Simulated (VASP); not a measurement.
Method: PBE GGA with D3 dispersion (Becke-Johnson damping), VASP's PBE PAW potentials (set 64) (plane waves; VASP).

VASP ran on this input.

**INCAR**
```
! general
SYSTEM  = C on Al
PREC    = Normal
ENCUT   = 450
LREAL   = Auto
LASPH   = .TRUE.
SYMPREC = 1E-4

! electronic loop
EDIFF   = 1E-6   ! SCF stop (eV)
NELM    = 100
NELMIN  = 4
ALGO    = Normal   ! blocked Davidson

! smearing
ISMEAR  = 1
SIGMA   = 0.1

! functional
GGA     = PE
IVDW    = 12   ! D3, Becke-Johnson

! output
LWAVE   = .FALSE.
LCHARG  = .FALSE.
LORBIT  = 11
LVHAR   = .TRUE.

! other
LDIPOL  = .TRUE.
IDIPOL  = 3
DIPOL   = 0.5 0.5 0.5
```

### POSCAR
```
C on Al
1.0
  4.9200000000   0.0000000000   0.0000000000
 -2.4600000000   4.2608450000   0.0000000000
  0.0000000000   0.0000000000  24.9148060000
Al C
12 8
direct
  0.0000000000   0.0000000000   0.2982983468
  0.3322960057   0.9989630057   0.3915098826
  0.3335385877   0.3333330000   0.4806349508
  0.0000000000   0.0000000000   0.5734028090
  0.3333330000   0.6666670000   0.2982983468
  0.6666670000   0.6677039943   0.3915098826
  0.6666670000   0.0002055877   0.4806349508
  0.3333330000   0.6666670000   0.5734028090
  0.6666670000   0.3333330000   0.2984178074
  0.0010369943   0.3333330000   0.3915098826
  0.9997944123   0.6664614123   0.4806349508
  0.6666670000   0.3333330000   0.5722192390
  0.5000244042   0.5000319211   0.7078960905
  0.3333330000   0.6666670000   0.7077812992
  0.4999680789   0.9999924830   0.7078960905
  0.3333254830   0.1666350789   0.7078960905
  0.0000075170   0.4999755958   0.7078960905
  0.8333085958   0.6666745170   0.7078960905
  0.0000000000   0.0000000000   0.7077812992
  0.8333649211   0.1666914042   0.7078960905
```

KPOINTS:
```
Automatic
0
Gamma
 6 6 1
0 0 0
```

POTCAR, in this order: Al C (PBE.64 set). Program: vasp_std. Read from the step before: WAVECAR.

What VASP printed:

**OUTCAR**
```
 ion  position               nearest neighbor table
   1  0.000  0.000  0.298-   5 2.84   9 2.84   5 2.84   5 2.84   9 2.84   9 2.84   2 2.84   6 2.84
                            10 2.84
   2  0.332  0.999  0.392-  11 2.76   3 2.76   7 2.76   6 2.84  10 2.84   6 2.84  10 2.84   1 2.84
                             5 2.84   9 2.84  10 2.85   6 2.85
   3  0.334  0.333  0.481-  10 2.76   2 2.76   6 2.76  12 2.81   4 2.83   8 2.83   7 2.84  11 2.84
                             7 2.84  11 2.84  11 2.84   7 2.84
   4  0.000  0.000  0.573-   7 2.83   3 2.83  11 2.83   8 2.84   8 2.84   8 2.84  12 2.84  12 2.84
                            12 2.84
   5  0.333  0.667  0.298-   1 2.84   9 2.84   9 2.84   1 2.84   1 2.84   9 2.84   2 2.84  10 2.84
                             6 2.84
   6  0.667  0.668  0.392-   7 2.76  11 2.76   3 2.76   2 2.84  10 2.84   2 2.84  10 2.84   1 2.84
                             5 2.84   9 2.84  10 2.85   2 2.85
   7  0.667  0.000  0.481-   6 2.76  10 2.76   2 2.76  12 2.81   4 2.83   8 2.83   3 2.84  11 2.84
                             3 2.84  11 2.84  11 2.84   3 2.84
   8  0.333  0.667  0.573-  11 2.83   7 2.83   3 2.83   4 2.84   4 2.84   4 2.84  12 2.84  12 2.84
                            12 2.84
   9  0.667  0.333  0.298-   1 2.84   5 2.84   5 2.84   1 2.84   1 2.84   5 2.84  10 2.84   2 2.84
                             6 2.84
  10  0.001  0.333  0.392-   3 2.76   7 2.76  11 2.76   2 2.84   6 2.84   6 2.84   2 2.84   1 2.84
                             5 2.84   9 2.84   2 2.85   6 2.85
  11  1.000  0.666  0.481-   2 2.76   6 2.76  10 2.76  12 2.81   8 2.83   4 2.83   3 2.84   7 2.84
                             7 2.84   3 2.84   3 2.84   7 2.84
  12  0.667  0.333  0.572-   7 2.81  11 2.81   3 2.81   4 2.84   8 2.84   8 2.84   4 2.84   4 2.84
                             8 2.84
  13  0.500  0.500  0.708-  18 1.42  14 1.42  16 1.42
  14  0.333  0.667  0.708-  17 1.42  15 1.42  13 1.42
  15  0.500  1.000  0.708-  16 1.42  14 1.42  20 1.42
  16  0.333  0.167  0.708-  15 1.42  19 1.42  13 1.42
  17  0.000  0.500  0.708-  20 1.42  14 1.42  18 1.42
  18  0.833  0.667  0.708-  13 1.42  19 1.42  17 1.42
  19  0.000  0.000  0.708-  16 1.42  18 1.42  20 1.42
  20  0.833  0.167  0.708-  17 1.42  19 1.42  15 1.42
  LATTYP: Found a hexagonal cell.
 ALAT       =     4.9200000000
 C/A-ratio  =     5.0639849593
 Subroutine PRICEL returns:
 Original cell was already a primitive cell.
 Subroutine GETGRP returns: Found  6 space group operations
The static configuration has the point symmetry C_3 .
 The point group associated with its full space group is C_3v.
The dynamic configuration has the point symmetry C_3 .
 Subroutine INISYM returns: Found  6 space group operations
 Subroutine IBZKPT returns following result:
 Found      7 irreducible k-points:

 Following reciprocal coordinates:
            Coordinates               Weight
  0.000000  0.000000  0.000000      1.000000
  0.166667  0.000000  0.000000      6.000000
  0.333333  0.000000  0.000000      6.000000
  0.500000  0.000000  0.000000      3.000000
  0.166667  0.166667  0.000000      6.000000
  0.333333  0.166667  0.000000     12.000000
  0.333333  0.333333  0.000000      2.000000
   k-points           NKPTS =      7   k-points in BZ     NKDIM =      7   number of bands    NBANDS=     45
   number of dos      NEDOS =    301   number of ions     NIONS =     20
   total plane-waves  NPLWV = 109760
   dimension x,y,z NGX =    28 NGY =   28 NGZ =  140
   dimension x,y,z NGXF=    56 NGYF=   56 NGZF=  280
   ions per type =              12   8
   PREC   = normal    normal or accurate (medium, high low for compatibility)
   ISTART =      1    job   : 0-new  1-cont  2-samecut
   ICHARG =      0    charge: 1-file 2-atom 10-const
   ISPIN  =      1    spin polarized calculation?
   LNONCOLLINEAR =      F non collinear calculations
   LSORBIT =      F    spin-orbit coupling
   INIWAV =      1    electr: 0-lowe 1-rand  2-diag
   ENCUT  =  450.0 eV  33.07 Ry    5.75 a.u.   8.51  8.51 43.09*2*pi/ulx,y,z
   NELM   =    100;   NELMIN=  4; NELMDL=  0     # of ELM steps
   EDIFF  = 0.1E-05   stopping-criterion for ELM
   LREAL  =      T    real-space projection
   NLSPLINE    = F    spline interpolate recip. space projectors
   LMAXMIX     =    2 max onsite mixed and CHGCAR
   VOSKOWN=      0    Vosko Wilk Nusair interpolation
...
```

OSZICAR:
```
       N       E                     dE             d eps       ncg     rms          rms(c)
DAV:   1    -0.116292217141E+03   -0.11629E+03   -0.42487E-05   720   0.242E-02    0.553E-03
DAV:   2    -0.116292255037E+03   -0.37896E-04   -0.29550E-04   721   0.485E-02    0.146E-02
DAV:   3    -0.116292212247E+03    0.42790E-04   -0.22426E-04   672   0.415E-02    0.200E-03
DAV:   4    -0.116292211733E+03    0.51311E-06   -0.63648E-06   717   0.833E-03
   1 F= -.12066587E+03 E0= -.12066737E+03  d E =0.450947E-02
```

### OUTCAR
```
------------------------ aborting loop because EDIFF is reached ----------------------------------------
 Edisp (eV)   -4.37366
  FORCE on cell =-STRESS in cart. coord.  units (eV):
  Direction    XX          YY          ZZ          XY          YZ          ZX
  --------------------------------------------------------------------------------------
  Total      -1.76517    -1.76517     0.15737     0.00000     0.00000     0.00000
  in kB      -5.41475    -5.41475     0.48274     0.00000     0.00000     0.00000
  external pressure =       -3.45 kB  Pullay stress =        0.00 kB
  volume of cell :      522.30
      direct lattice vectors                 reciprocal lattice vectors
     4.920000000  0.000000000  0.000000000     0.203252033  0.117347615  0.000000000
    -2.460000000  4.260845000  0.000000000     0.000000000  0.234695231  0.000000000
     0.000000000  0.000000000 24.914806000     0.000000000  0.000000000  0.040136777
 POSITION                                       TOTAL-FORCE (eV/Angst)
 -----------------------------------------------------------------------------------
      0.00000      0.00000      7.43205        -0.000000      0.000000      0.023836
     -0.82255      4.25643      9.75439         0.016521      0.028615     -0.041452
      0.82101      1.42028     11.97493        -0.025994      0.000000      0.005719
      0.00000      0.00000     14.28622        -0.000000      0.000000     -0.056833
     -0.00000      2.84056      7.43205        -0.000000      0.000000      0.023836
      1.63745      2.84498      9.75439         0.016521     -0.028615     -0.041452
      3.27950      0.00088     11.97493         0.012997     -0.022511      0.005719
     -0.00000      2.84056     14.28622        -0.000000      0.000000     -0.056833
      2.46000      1.42028      7.43502        -0.000000      0.000000      0.036856
     -0.81490      1.42028      9.75439        -0.033042      0.000000     -0.041452
      3.27949      2.83969     11.97493         0.012997      0.022511      0.005719
      2.46000      1.42028     14.25673        -0.000000      0.000000      0.017147
      1.23004      2.13056     17.63709         0.028589     -0.042625      0.022862
     -0.00000      2.84056     17.63423        -0.000000      0.000000     -0.008991
     -0.00014      4.26081     17.63709         0.022619      0.046072      0.022862
      1.23004      0.71001     17.63709         0.028589      0.042625      0.022862
     -1.22990      2.13032     17.63709        -0.051209     -0.003447      0.022862
      2.45986      2.84060     17.63709         0.022619     -0.046072      0.022862
      0.00000      0.00000     17.63423        -0.000000      0.000000     -0.008991
      3.69009      0.71025     17.63709        -0.051209      0.003447      0.022862
 -----------------------------------------------------------------------------------
    total drift:                                0.001862     -0.001078     -0.004276
  FREE ENERGIE OF THE ION-ELECTRON SYSTEM (eV)
  ---------------------------------------------------
  free  energy   TOTEN  =      -120.6658711331 eV

  energy  without entropy=     -120.6703805988  energy(sigma->0) =     -120.66737429

 total charge

# of ion       s       p       d       tot
------------------------------------------
    1        0.452   0.313   0.000   0.765
    2        0.428   0.356   0.000   0.784
    3        0.428   0.358   0.000   0.786
    4        0.452   0.314   0.000   0.766
    5        0.452   0.313   0.000   0.765
    6        0.428   0.356   0.000   0.784
    7        0.428   0.358   0.000   0.786
    8        0.452   0.314   0.000   0.766
    9        0.451   0.313   0.000   0.764
   10        0.428   0.356   0.000   0.784
   11        0.428   0.358   0.000   0.786
   12        0.454   0.316   0.000   0.769
   13        0.867   1.795   0.000   2.661
   14        0.867   1.794   0.000   2.661
   15        0.867   1.795   0.000   2.661
   16        0.867   1.795   0.000   2.661
   17        0.867   1.795   0.000   2.661
   18        0.867   1.795   0.000   2.661
   19        0.867   1.794   0.000   2.661
   20        0.867   1.795   0.000   2.661
--------------------------------------------------
tot         12.214  18.381   0.000  30.595
```
(Selected blocks of OUTCAR.)

This is a single-point run: the atoms and cell were held fixed, and forces of up to 0.057 eV/Å remain.  At this cut-off the stress carries a Pulay error, which pulls relaxed volumes low.

The cell is a stack of two materials on one in-plane lattice.
